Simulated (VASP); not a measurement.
Input:

```yaml
crystal:
  lattice:
    - [0.00000, 1.99919, 1.99919]
    - [1.99919, 0.00000, 1.99919]
    - [1.99919, 1.99919, 0.00000]
  atoms:
    - { symbol: Ag, position: [0.00000, 0.00000, 0.00000] }
```

All values below come from LDA (Ceperley-Alder, Perdew-Zunger), VASP's LDA PAW potentials (set 64) (plane waves; VASP 6.6.1). Run with 480 eV cut-off, 18×18×18 Γ-centred mesh, first-order Methfessel-Paxton smearing of 0.10 eV, potentials Ag.

Each row applies one change to this cell, which was relaxed at other settings and keeps the small stress of the first row; at a fixed cut-off the stress holds a Pulay part, so it need not integrate to ΔE exactly. Stress is in GPa, positive when the cell is compressed.

| change | ΔE (meV/atom) | σxx | σyy | σzz | largest shear component, with its sign (GPa) | largest force (eV/Å) |
|---|---|---|---|---|---|---|
| none | 0.0 | 0.59 | 0.59 | 0.59 | 0.00 | 0.000 |
| biaxial strain of +0.5 % in the xy plane | 0.1 | -0.85 | -0.85 | -0.63 | 0.00 | 0.000 |
| biaxial strain of -0.5 % in the xy plane | 1.4 | 2.16 | 2.16 | 1.86 | 0.00 | 0.000 |
| biaxial strain of +1.0 % in the xy plane | 1.6 | -2.21 | -2.21 | -1.79 | 0.00 | 0.000 |
| biaxial strain of -1.0 % in the xy plane | 4.3 | 3.82 | 3.82 | 3.20 | 0.00 | 0.000 |
| biaxial strain of +1.5 % in the xy plane | 4.5 | -3.49 | -3.49 | -2.86 | 0.00 | 0.000 |
| biaxial strain of -1.5 % in the xy plane | 8.9 | 5.54 | 5.54 | 4.69 | 0.00 | 0.000 |
| biaxial strain of +2.0 % in the xy plane | 8.6 | -4.69 | -4.69 | -3.87 | 0.00 | 0.000 |
| biaxial strain of -2.0 % in the xy plane | 15.2 | 7.35 | 7.35 | 6.29 | 0.00 | 0.000 |
| biaxial strain of +2.5 % in the xy plane | [?] | [?] | [?] | [?] | [?] | [?] |
| biaxial strain of -2.5 % in the xy plane | [?] | [?] | [?] | [?] | [?] | [?] |
| biaxial strain of +3.0 % in the xy plane | 20.4 | -6.85 | -6.85 | -5.74 | 0.00 | 0.000 |
| biaxial strain of -3.0 % in the xy plane | 33.5 | 11.48 | 11.48 | 9.58 | 0.00 | 0.000 |

Problem. Some entries are withheld; supply them.

Solution. 
- biaxial strain of -2.5 % in the xy plane, ΔE (meV/atom): 23.4
- biaxial strain of -2.5 % in the xy plane, σxx: 9.33
- biaxial strain of -2.5 % in the xy plane, σyy: 9.33
- biaxial strain of -2.5 % in the xy plane, σzz: 7.91
- biaxial strain of -2.5 % in the xy plane, largest shear component, with its sign (GPa): 0.00
- biaxial strain of -2.5 % in the xy plane, largest force (eV/Å): 0.000
- biaxial strain of +2.5 % in the xy plane, ΔE (meV/atom): 13.9
- biaxial strain of +2.5 % in the xy plane, σxx: -5.80
- biaxial strain of +2.5 % in the xy plane, σyy: -5.80
- biaxial strain of +2.5 % in the xy plane, σzz: -4.84
- biaxial strain of +2.5 % in the xy plane, largest shear component, with its sign (GPa): 0.00
- biaxial strain of +2.5 % in the xy plane, largest force (eV/Å): 0.000

Failed runs are left out, and for metals the shear rows, which the mesh's noise covers.

The compound is Ag in the fcc structure.
